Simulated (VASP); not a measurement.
Level of theory: PBE GGA, VASP's PBE PAW potentials (set 64) (plane waves; VASP).

Input for VASP

**KPOINTS**
```
K-points
0
gamma
  9 9 9
```

**INCAR**
```
SYSTEM = CrB2
PREC = Accurate
ENCUT = 400
EDIFF = 1E-6
NELM = 100
ALGO = Normal
LREAL = .FALSE.
LASPH = .TRUE.
ISMEAR = -1
SIGMA = 0.1
GGA = PE
LMAXMIX = 4
LWAVE = .FALSE.
LCHARG = .FALSE.
ISIF = 2
ISPIN = 2
MAGMOM = 3.0 0.0 0.0
LORBIT = 11
```

### POSCAR
```
CrB2
6.4259380
 -0.2042865960   0.2042865960   0.5000000000
  0.2042865960  -0.2042865960   0.5000000000
  0.2042865960   0.2042865960  -0.5000000000
Cr B
1 2
Cart
  0.0000000000   0.0000000000   0.0000000000
  0.0000000000  -0.0000000000   0.3353000000
 -0.0000000000   0.0000000000   0.6647000000
```

POTCAR, in this order: Cr_pv B (PBE.64 set). Program: vasp_std.

The run wrote:

OUTCAR:
```
 ion  position               nearest neighbor table
   1  0.000  0.000  0.000-   3 2.14   3 2.14   3 2.14   2 2.14   3 2.14   2 2.14   2 2.14   2 2.14
                             2 2.15   3 2.15
   2  0.335  0.335  0.000-   3 2.12   1 2.14   1 2.14   1 2.14   1 2.14   1 2.15   3 2.16   3 2.16
                             3 2.16   3 2.16
   3  0.665  0.665  0.000-   2 2.12   1 2.14   1 2.14   1 2.14   1 2.14   1 2.15   2 2.16   2 2.16
                             2 2.16   2 2.16
  LATTYP: Found a body centered tetragonal cell.
 ALAT       =     2.6254660000
 C/A-ratio  =     2.4475418840
 Subroutine PRICEL returns:
 Original cell was already a primitive cell.
 Subroutine GETGRP returns: Found 16 space group operations
The static configuration has the point symmetry D_4h.
The dynamic configuration has the point symmetry D_4h.
The overall configuration has the point symmetry D_4h.
 Subroutine INISYM returns: Found 16 space group operations
 Subroutine IBZKPT returns following result:
 Found     75 irreducible k-points:

 Following reciprocal coordinates:
            Coordinates               Weight
  0.000000  0.000000  0.000000      1.000000
  0.111111  0.000000  0.000000      8.000000
  0.222222 -0.000000  0.000000      8.000000
...
```

File OSZICAR:
```
       N       E                     dE             d eps       ncg     rms          rms(c)
DAV:   1     0.103892277546E+03    0.10389E+03   -0.82201E+03  4507   0.105E+03
DAV:   2    -0.211329075917E+02   -0.12503E+03   -0.12102E+03  4808   0.308E+02
DAV:   3    -0.246136812425E+02   -0.34808E+01   -0.33994E+01  5971   0.545E+01
DAV:   4    -0.246546489307E+02   -0.40968E-01   -0.40936E-01  5305   0.563E+00
DAV:   5    -0.246555664730E+02   -0.91754E-03   -0.91749E-03  6154   0.668E-01    0.291E+01
DAV:   6    -0.268973425440E+02   -0.22418E+01   -0.51753E+01  5368   0.866E+01    0.206E+01
DAV:   7    -0.216584330403E+02    0.52389E+01   -0.29580E+01  5543   0.625E+01    0.609E+00
DAV:   8    -0.215066735544E+02    0.15176E+00   -0.95366E-01  4769   0.970E+00    0.245E+00
DAV:   9    -0.214976846479E+02    0.89889E-02   -0.43503E-02  6371   0.198E+00    0.105E+00
DAV:  10    -0.214945259688E+02    0.31587E-02   -0.13161E-02  4921   0.104E+00    0.319E-01
DAV:  11    -0.214944082970E+02    0.11767E-03   -0.21294E-03  5620   0.506E-01    0.132E-01
DAV:  12    -0.214943556351E+02    0.52662E-04   -0.26315E-04  5364   0.156E-01    0.429E-02
DAV:  13    -0.214943566985E+02   -0.10634E-05   -0.13664E-05  5676   0.387E-02    0.141E-02
DAV:  14    -0.214943558142E+02    0.88430E-06   -0.12692E-06  4072   0.116E-02
   1 F= -.21494356E+02 E0= -.21463805E+02  d E =-.611015E-01  mag=     0.0000
```

OUTCAR:
```
------------------------ aborting loop because EDIFF is reached ----------------------------------------
  FORCE on cell =-STRESS in cart. coord.  units (eV):
  Direction    XX          YY          ZZ          XY          YZ          ZX
  --------------------------------------------------------------------------------------
  Total        2.7811139      2.7811139      2.2396465      0.0000000      0.0000000      0.0000000
  in kB      201.1916836    201.1916836    162.0207853      0.0000000      0.0000000      0.0000000
  external PRESSURE =     188.1347175 kB  Pullay stress =       0.0000000 kB
  volume of cell :       22.15
      direct lattice vectors                 reciprocal lattice vectors
    -1.312733000  1.312733000  3.212969000     0.000000000  0.380884765  0.155619304
     1.312733000 -1.312733000  3.212969000     0.380884765  0.000000000  0.155619304
     1.312733000  1.312733000 -3.212969000     0.380884765  0.380884765  0.000000000
 POSITION                                       TOTAL-FORCE (eV/Angst)
 -----------------------------------------------------------------------------------
      0.00000      0.00000      0.00000         0.000000      0.000000     -0.000000
      0.00000      0.00000      2.15462        -0.000000     -0.000000     -0.160166
      0.00000      0.00000      4.27132        -0.000000     -0.000000      0.160166
 -----------------------------------------------------------------------------------
    total drift:                                0.000000     -0.000000      0.000000
  FREE ENERGIE OF THE ION-ELECTRON SYSTEM (eV)
  ---------------------------------------------------
  free  energy   TOTEN  =       -21.4943558142 eV

  energy  without entropy=      -21.4332543077  energy(sigma->0) =      -21.46380506

 total charge

# of ion       s       p       d       tot
------------------------------------------
    1        0.421   6.544   4.590  11.555
    2        0.691   1.108   0.000   1.799
    3        0.691   1.108   0.000   1.799
--------------------------------------------------
tot          1.802   8.761   4.590  15.153

 magnetization (x)

# of ion       s       p       d       tot
------------------------------------------
    1        0.000   0.000   0.000   0.000
    2       -0.000   0.000   0.000   0.000
    3       -0.000   0.000   0.000   0.000
--------------------------------------------------
tot          0.000   0.000   0.000   0.000
```
(Selected blocks of OUTCAR.)

**OUTCAR**
```
 val. band max:       10.0165404589   @ k =   0.3333   0.3333   0.1111

 cond. band min:      10.0420751515   @ k =   0.4444   0.2222   0.1111


 Fermi energy:        10.0289926994

 spin component 1

 k-point     1 :       0.0000    0.0000    0.0000
  band No.  band energies     occupation
      1     -32.2227      1.00000
      2     -31.9864      1.00000
      3     -31.9864      1.00000
      4      -3.5883      1.00000
      5       4.1693      1.00000
      6       8.2060      1.00000
      7       8.7045      1.00000
      8       8.7045      1.00000
      9      10.0432      0.46443
     10      11.8324      0.00000
     11      15.6237      0.00000
     12      16.8766      0.00000
     13      16.8766      0.00000
     14      17.0487      0.00000
     15      17.0487      0.00000

 k-point     2 :       0.1111    0.0000    0.0000
  band No.  band energies     occupation
      1     -32.2200      1.00000
      2     -32.0369      1.00000
      3     -31.9823      1.00000
      4      -3.3004      1.00000
      5       4.2826      1.00000
      6       7.8933      1.00000
      7       8.2820      1.00000
      8       8.9022      0.99999
      9      10.2686      0.08345
     10      11.3491      0.00000
     11      14.9777      0.00000
     12      15.8411      0.00000
     13      16.4883      0.00000
     14      17.4403      0.00000
     15      17.9739      0.00000

 k-point     3 :       0.2222   -0.0000    0.0000
  band No.  band energies     occupation
      1     -32.2114      1.00000
      2     -32.1606      1.00000
      3     -31.9704      1.00000
      4      -2.4649      1.00000
      5       4.5125      1.00000
      6       6.5756      1.00000
      7       8.2279      1.00000
      8       9.3879      0.99836
      9       9.9417      0.70533
     10      10.4800      0.01088
     11      13.7954      0.00000
     12      15.7737      0.00000
     13      16.3143      0.00000
...
```

At this cut-off the stress carries a Pulay error, which pulls relaxed volumes low. The moments were started parallel, and other spin orders were not tried in this run.

The structure was generated: CrB2 was put into an ordered model structure, which need not be its known phase. The cell was not relaxed at this level. The k-mesh is coarse (spacing up to 0.38 per Å, 2π included), so the numbers may not be converged in it.
